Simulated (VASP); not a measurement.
# 1T-PbI2 monolayer and its bilayer

What are the lattice, gap and band positions of 1T-PbI2 monolayer, and what does a second sheet change?

Calculated with VASP 6.6.1; r2SCAN with rVV10; plane waves and PAW (Pb, I).

### Step 1. The starting structure

The cell holds 3 atoms: 1 Pb and 2 I. Its edges and angles: a = 4.660 Å, b = 4.660 Å, c = 22.000 Å, α = 90.0°, β = 90.0°, γ = 120.0°. Vacuum lies along c.

Structure file:

```cif
data_structure
_symmetry_space_group_name_H-M 'P 1'
_symmetry_Int_Tables_number 1
_cell_length_a 4.6600
_cell_length_b 4.6600
_cell_length_c 22.0000
_cell_angle_alpha 90.000
_cell_angle_beta 90.000
_cell_angle_gamma 120.000
_cell_volume 413.74
loop_
_atom_site_label
_atom_site_type_symbol
_atom_site_fract_x
_atom_site_fract_y
_atom_site_fract_z
_atom_site_occupancy
Pb1 Pb 0.00000 0.00000 0.50000 1
I2 I 0.33333 0.66667 0.41818 1
I3 I 0.66667 0.33333 0.58182 1
```

### Step 2. Relaxing the monolayer

The sheet's cell relaxes in its plane with the atoms, while the vacuum is kept.

Input file INCAR:

```
SYSTEM = PbI2
PREC = Normal
ENCUT = 350
EDIFF = 1E-06
NELM = 120
ISMEAR = 0
SIGMA = 0.03
LREAL = .FALSE.
ALGO = Normal
METAGGA = R2SCAN
LUSE_VDW = .TRUE.
IVDW_NL = 2
BPARAM = 11.95
CPARAM = 0.0093
LASPH = .TRUE.
NBANDS = 15
LORBIT = 11
LWAVE = .FALSE.
LCHARG = .FALSE.
KPAR = 4
IBRION = 2
NSW = 50
ISIF = 3
EDIFFG = -0.015
POTIM = 0.4
IDIPOL = 3
LDIPOL = .TRUE.
DIPOL = 0.5 0.5 0.5
LATTICE_CONSTRAINTS = .TRUE. .TRUE. .FALSE.
```

Input file POSCAR:

```
PbI2
1.0
    4.6600000000      0.0000000000      0.0000000000
   -2.3300000000      4.0356783816      0.0000000000
    0.0000000000      0.0000000000     22.0000000000
Pb I
1 2
Direct
    0.0000000000      0.0000000000      0.5000000000
    0.3333333333      0.6666666667      0.4181818182
    0.6666666667      0.3333333333      0.5818181818
```

Input file KPOINTS:

```
Automatic mesh
0
Gamma
9 9 1
0 0 0
```

Potentials, in the order of the species: Pb and I (PBE family, release 64).

On the command line:

```bash
$ mpirun -np 4 vasp_std
```

The log of the run:

```text
[banner, memory and clock lines left out]
running    4 mpi-ranks, on    1 nodes
 distrk:  each k-point on    1 cores,    4 groups
 distr:  one band on    1 cores,    1 groups

 POSCAR found type information on POSCAR PbI
 POSCAR found :  2 types and       3 ions
|                                                                             |
|               ----> ADVICE to this user running VASP <----                  |
|                                                                             |
|     You have switched on vdW-DFT.                                           |
|     This routine was written and supplied by Jiri Klimes. We recommend      |
|     that you carefully read and cite the following publications:            |
|       J. Klimes, D.R. Bowler, A. Michelides                                 |
|          J. Phys.: Cond Matt. 22 022201 (2010)                              |
|       J. Klimes, D.R. Bowler, A. Michelides                                 |
|          Phys. Rev. B. 83, 195131 (2011)                                    |
|     and references therein.                                                 |
|                                                                             |

|                                                                             |
|               ----> ADVICE to this user running VASP <----                  |
|                                                                             |
|     You enforced a specific xc type in the INCAR file but a different       |
|     [... a line on the potential file left out ...]
|     I HOPE YOU KNOW WHAT YOU ARE DOING!                                     |
|                                                                             |

 LDA part: xc-table for (None), standard interpolation
 POSCAR, INCAR and KPOINTS ok, starting setup
 FFT: planning ... GRIDC
 FFT: planning ... GRID_SOFT
 FFT: planning ... GRID
 WAVECAR not read
 entering main loop
       N       E                     dE             d eps       ncg     rms          rms(c)
Total rVV10 correction in eV:      0.9286913    31.9079084
Total rVV10 correction in eV:      0.9286913    31.9079084
Total rVV10 correction in eV:      0.9286913    31.9079084
Total rVV10 correction in eV:      0.9286913    31.9079084
DAV:   1     0.106656059325E+02    0.10666E+02   -0.41663E+03   360   0.589E+02
DAV:   2    -0.948868218099E+02   -0.10555E+03   -0.10111E+03   618   0.116E+02
DAV:   3    -0.108993481354E+03   -0.14107E+02   -0.14032E+02   395   0.539E+01
DAV:   4    -0.109352792567E+03   -0.35931E+00   -0.35903E+00   524   0.110E+01
DAV:   5    -0.109361649427E+03   -0.88569E-02   -0.88568E-02   508   0.192E+00    0.806E+00
Total rVV10 correction in eV:      0.9363826    31.9085024
Total rVV10 correction in eV:      0.9363826    31.9085024
Total rVV10 correction in eV:      0.9363826    31.9085024
Total rVV10 correction in eV:      0.9363826    31.9085024
DAV:   6    -0.106701070841E+03    0.26606E+01   -0.78641E-01   493   0.527E+00    0.652E+00
Total rVV10 correction in eV:      0.9515438    31.9095322
Total rVV10 correction in eV:      0.9515438    31.9095322
Total rVV10 correction in eV:      0.9515438    31.9095322
Total rVV10 correction in eV:      0.9515438    31.9095322
DAV:   7    -0.106777448143E+03   -0.76377E-01   -0.50503E-01   465   0.369E+00    0.115E+00
Total rVV10 correction in eV:      0.9466426    31.9088907
Total rVV10 correction in eV:      0.9466426    31.9088907
Total rVV10 correction in eV:      0.9466426    31.9088907
Total rVV10 correction in eV:      0.9466426    31.9088907
DAV:   8    -0.106742517504E+03    0.34931E-01   -0.90007E-02   388   0.186E+00    0.167E+00
Total rVV10 correction in eV:      0.9455751    31.9089044
Total rVV10 correction in eV:      0.9455751    31.9089044
Total rVV10 correction in eV:      0.9455751    31.9089044
Total rVV10 correction in eV:      0.9455751    31.9089044
DAV:   9    -0.106742544015E+03   -0.26511E-04   -0.10194E-02   409   0.563E-01    0.232E+00
Total rVV10 correction in eV:      0.9486066    31.9089221
Total rVV10 correction in eV:      0.9486066    31.9089221
Total rVV10 correction in eV:      0.9486066    31.9089221
Total rVV10 correction in eV:      0.9486066    31.9089221
DAV:  10    -0.106743421934E+03   -0.87792E-03   -0.10745E-02   395   0.710E-01    0.197E+00
Total rVV10 correction in eV:      0.9473242    31.9088174
Total rVV10 correction in eV:      0.9473242    31.9088174
Total rVV10 correction in eV:      0.9473242    31.9088174
Total rVV10 correction in eV:      0.9473242    31.9088174
DAV:  11    -0.106743772539E+03   -0.35061E-03   -0.17865E-03   360   0.305E-01    0.599E-01
Total rVV10 correction in eV:      0.9474549    31.9087714
Total rVV10 correction in eV:      0.9474549    31.9087714
Total rVV10 correction in eV:      0.9474549    31.9087714
Total rVV10 correction in eV:      0.9474549    31.9087714
DAV:  12    -0.106743808219E+03   -0.35681E-04   -0.69617E-05   423   0.505E-02    0.563E-01
Total rVV10 correction in eV:      0.9475230    31.9085716
Total rVV10 correction in eV:      0.9475230    31.9085716
Total rVV10 correction in eV:      0.9475230    31.9085716
Total rVV10 correction in eV:      0.9475230    31.9085716
DAV:  13    -0.106744001828E+03   -0.19361E-03   -0.14673E-04   423   0.731E-02    0.207E-01
Total rVV10 correction in eV:      0.9475003    31.9084878
Total rVV10 correction in eV:      0.9475003    31.9084878
Total rVV10 correction in eV:      0.9475003    31.9084878
Total rVV10 correction in eV:      0.9475003    31.9084878
DAV:  14    -0.106744067803E+03   -0.65975E-04   -0.33105E-05   472   0.369E-02    0.746E-02
Total rVV10 correction in eV:      0.9475041    31.9084516
Total rVV10 correction in eV:      0.9475041    31.9084516
Total rVV10 correction in eV:      0.9475041    31.9084516
Total rVV10 correction in eV:      0.9475041    31.9084516
DAV:  15    -0.106744091628E+03   -0.23825E-04   -0.32770E-06   409   0.188E-02    0.711E-02
Total rVV10 correction in eV:      0.9475178    31.9082045
Total rVV10 correction in eV:      0.9475178    31.9082045
Total rVV10 correction in eV:      0.9475178    31.9082045
Total rVV10 correction in eV:      0.9475178    31.9082045
DAV:  16    -0.106744276826E+03   -0.18520E-03   -0.38263E-05   458   0.474E-02    0.255E-02
Total rVV10 correction in eV:      0.9475226    31.9081928
Total rVV10 correction in eV:      0.9475226    31.9081928
Total rVV10 correction in eV:      0.9475226    31.9081928
Total rVV10 correction in eV:      0.9475226    31.9081928
DAV:  17    -0.106744281666E+03   -0.48393E-05   -0.16392E-06   423   0.104E-02    0.146E-02
Total rVV10 correction in eV:      0.9475267    31.9081193
[...]
Total rVV10 correction in eV:      0.9475143    31.9079258
DAV:  20    -0.106744435461E+03   -0.16967E-04   -0.11171E-06   424   0.706E-03    0.366E-03
Total rVV10 correction in eV:      0.9475124    31.9079198
Total rVV10 correction in eV:      0.9475124    31.9079198
Total rVV10 correction in eV:      0.9475124    31.9079198
Total rVV10 correction in eV:      0.9475124    31.9079198
DAV:  21    -0.106744436596E+03   -0.11349E-05   -0.70437E-08   362   0.236E-03    0.856E-04
Total rVV10 correction in eV:      0.9475120    31.9079095
Total rVV10 correction in eV:      0.9475120    31.9079095
Total rVV10 correction in eV:      0.9475120    31.9079095
Total rVV10 correction in eV:      0.9475120    31.9079095
DAV:  22    -0.106744437965E+03   -0.13695E-05   -0.67123E-08   320   0.236E-03    0.413E-04
Total rVV10 correction in eV:      0.9475124    31.9079055
Total rVV10 correction in eV:      0.9475124    31.9079055
Total rVV10 correction in eV:      0.9475124    31.9079055
Total rVV10 correction in eV:      0.9475124    31.9079055
DAV:  23    -0.106744438421E+03   -0.45566E-06   -0.23136E-08   348   0.144E-03
Total rVV10 correction in eV:      0.9475126    31.9079053
Total rVV10 correction in eV:      0.9475126    31.9079053
Total rVV10 correction in eV:      0.9475126    31.9079053
Total rVV10 correction in eV:      0.9475126    31.9079053
Total rVV10 correction in eV:      0.9475130    31.9079044
Total rVV10 correction in eV:      0.9475130    31.9079044
Total rVV10 correction in eV:      0.9475130    31.9079044
Total rVV10 correction in eV:      0.9475130    31.9079044
   1 F= -.10674444E+03 E0= -.10674444E+03  d E =-.106744E+03
 curvature:   0.00 expect dE= 0.000E+00 dE for cont linesearch  0.000E+00
 trial: gam= 0.00000 g(F)=  0.616E-03 g(S)=  0.235E-02 ort = 0.000E+00 (trialstep = 0.100E+01)
 search vector abs. value=  0.296E-02
 bond charge predicted
       N       E                     dE             d eps       ncg     rms          rms(c)
Total rVV10 correction in eV:      0.9473009    31.9079045
Total rVV10 correction in eV:      0.9473009    31.9079045
Total rVV10 correction in eV:      0.9473009    31.9079045
Total rVV10 correction in eV:      0.9473009    31.9079045
DAV:   1    -0.106749994376E+03   -0.55564E-02   -0.11107E-01   374   0.155E+00    0.353E-01
Total rVV10 correction in eV:      0.9460982    31.9079959
Total rVV10 correction in eV:      0.9460982    31.9079959
Total rVV10 correction in eV:      0.9460982    31.9079959
Total rVV10 correction in eV:      0.9460982    31.9079959
DAV:   2    -0.106747522353E+03    0.24720E-02   -0.54091E-03   374   0.458E-01    0.154E-01
Total rVV10 correction in eV:      0.9454020    31.9079709
Total rVV10 correction in eV:      0.9454020    31.9079709
Total rVV10 correction in eV:      0.9454020    31.9079709
Total rVV10 correction in eV:      0.9454020    31.9079709
DAV:   3    -0.106746929058E+03    0.59329E-03   -0.18640E-03   444   0.201E-01    0.644E-02
Total rVV10 correction in eV:      0.9452797    31.9079551
Total rVV10 correction in eV:      0.9452797    31.9079551
Total rVV10 correction in eV:      0.9452797    31.9079551
Total rVV10 correction in eV:      0.9452797    31.9079551
DAV:   4    -0.106746902993E+03    0.26066E-04   -0.87251E-05   463   0.592E-02    0.666E-02
Total rVV10 correction in eV:      0.9451256    31.9079431
Total rVV10 correction in eV:      0.9451256    31.9079431
Total rVV10 correction in eV:      0.9451256    31.9079431
Total rVV10 correction in eV:      0.9451256    31.9079431
DAV:   5    -0.106746886796E+03    0.16197E-04   -0.29217E-05   402   0.271E-02    0.412E-02
Total rVV10 correction in eV:      0.9450311    31.9079363
Total rVV10 correction in eV:      0.9450311    31.9079363
Total rVV10 correction in eV:      0.9450311    31.9079363
Total rVV10 correction in eV:      0.9450311    31.9079363
DAV:   6    -0.106746884771E+03    0.20251E-05   -0.11344E-05   392   0.179E-02    0.339E-02
Total rVV10 correction in eV:      0.9448947    31.9079274
Total rVV10 correction in eV:      0.9448947    31.9079274
Total rVV10 correction in eV:      0.9448947    31.9079274
Total rVV10 correction in eV:      0.9448947    31.9079274
DAV:   7    -0.106746889250E+03   -0.44793E-05   -0.12251E-05   402   0.196E-02    0.231E-02
Total rVV10 correction in eV:      0.9448770    31.9079248
Total rVV10 correction in eV:      0.9448770    31.9079248
Total rVV10 correction in eV:      0.9448770    31.9079248
Total rVV10 correction in eV:      0.9448770    31.9079248
DAV:   8    -0.106746890153E+03   -0.90342E-06   -0.14071E-06   264   0.823E-03
Total rVV10 correction in eV:      0.9448642    31.9079053
Total rVV10 correction in eV:      0.9448642    31.9079053
Total rVV10 correction in eV:      0.9448642    31.9079053
Total rVV10 correction in eV:      0.9448642    31.9079053
Total rVV10 correction in eV:      0.9448720    31.9079232
Total rVV10 correction in eV:      0.9448720    31.9079232
Total rVV10 correction in eV:      0.9448720    31.9079232
Total rVV10 correction in eV:      0.9448720    31.9079232
   2 F= -.10674689E+03 E0= -.10674689E+03  d E =-.245173E-02
[...]
3 F= -.10674863E+03 E0= -.10674863E+03  d E =-.419620E-02
[...]
4 F= -.10675075E+03 E0= -.10675075E+03  d E =-.211708E-02
[...]
5 F= -.10675568E+03 E0= -.10675568E+03  d E =-.704876E-02
[...]
6 F= -.10675902E+03 E0= -.10675902E+03  d E =-.103878E-01
 curvature:  -7.44 expect dE=-0.535E-03 dE for cont linesearch -0.213E-04
 ZBRENT: bracketing found
 ZBRENT: interpolating
 opt :   8.4084  next Energy=  -106.759044 (dE=-0.104E-01)
 bond charge predicted
       N       E                     dE             d eps       ncg     rms          rms(c)
Total rVV10 correction in eV:      0.9356952    31.9078989
Total rVV10 correction in eV:      0.9356952    31.9078989
Total rVV10 correction in eV:      0.9356952    31.9078989
Total rVV10 correction in eV:      0.9356952    31.9078989
DAV:   1    -0.106758914690E+03    0.10776E-03   -0.19262E-02   360   0.677E-01    0.619E-02
Total rVV10 correction in eV:      0.9358206    31.9079007
Total rVV10 correction in eV:      0.9358206    31.9079007
Total rVV10 correction in eV:      0.9358206    31.9079007
Total rVV10 correction in eV:      0.9358206    31.9079007
DAV:   2    -0.106759079728E+03   -0.16504E-03   -0.71622E-04   360   0.156E-01    0.357E-02
Total rVV10 correction in eV:      0.9358633    31.9078990
Total rVV10 correction in eV:      0.9358633    31.9078990
Total rVV10 correction in eV:      0.9358633    31.9078990
Total rVV10 correction in eV:      0.9358633    31.9078990
DAV:   3    -0.106759072365E+03    0.73626E-05   -0.24806E-05   423   0.336E-02    0.249E-02
Total rVV10 correction in eV:      0.9359096    31.9078992
Total rVV10 correction in eV:      0.9359096    31.9078992
Total rVV10 correction in eV:      0.9359096    31.9078992
Total rVV10 correction in eV:      0.9359096    31.9078992
DAV:   4    -0.106759067119E+03    0.52465E-05   -0.97683E-06   416   0.163E-02    0.751E-03
Total rVV10 correction in eV:      0.9359293    31.9078994
Total rVV10 correction in eV:      0.9359293    31.9078994
Total rVV10 correction in eV:      0.9359293    31.9078994
Total rVV10 correction in eV:      0.9359293    31.9078994
DAV:   5    -0.106759067277E+03   -0.15819E-06   -0.14848E-06   369   0.778E-03
Total rVV10 correction in eV:      0.9359694    31.9079037
Total rVV10 correction in eV:      0.9359694    31.9079037
Total rVV10 correction in eV:      0.9359694    31.9079037
Total rVV10 correction in eV:      0.9359694    31.9079037
Total rVV10 correction in eV:      0.9359444    31.9078997
Total rVV10 correction in eV:      0.9359444    31.9078997
Total rVV10 correction in eV:      0.9359444    31.9078997
Total rVV10 correction in eV:      0.9359444    31.9078997
   7 F= -.10675907E+03 E0= -.10675907E+03  d E =-.104327E-01
 curvature:  -7.39 expect dE=-0.170E-03 dE for cont linesearch -0.120E-04
 trial: gam= 0.00000 g(F)=  0.600E-05 g(S)=  0.170E-04 ort =-0.858E-04 (trialstep = 0.238E+01)
 search vector abs. value=  0.230E-04
 reached required accuracy - stopping structural energy minimisation
```

The job ended after 17 min (4 MPI ranks of Intel Xeon Platinum 8259CL at 2.50GHz (Skylake/Cascade Lake), shared host; peak memory 2 GiB).

The logs omit lines about the potential files and the build; timing stands in the text.

(Continued in part 2 of 8.)

[Lines on the potential files, build, host, timing and source positions are cut from VASP's logs without a mark.]

[Logs are printed without paths, hosts, clocks, repeated set-up lines and the standing remarks that a program may print on its own settings, such as how far it seeks lower states.]

[Hosts, paths, dates, database ids (printed as entryN), source tags and the programs' standing remarks are cut or masked in the printed files.]

[Runs that stopped without an error message from VASP are left out.]

[In band tables of VASP the shares of atoms and orbitals are scaled to a sum of 1 inside the atoms' spheres.]
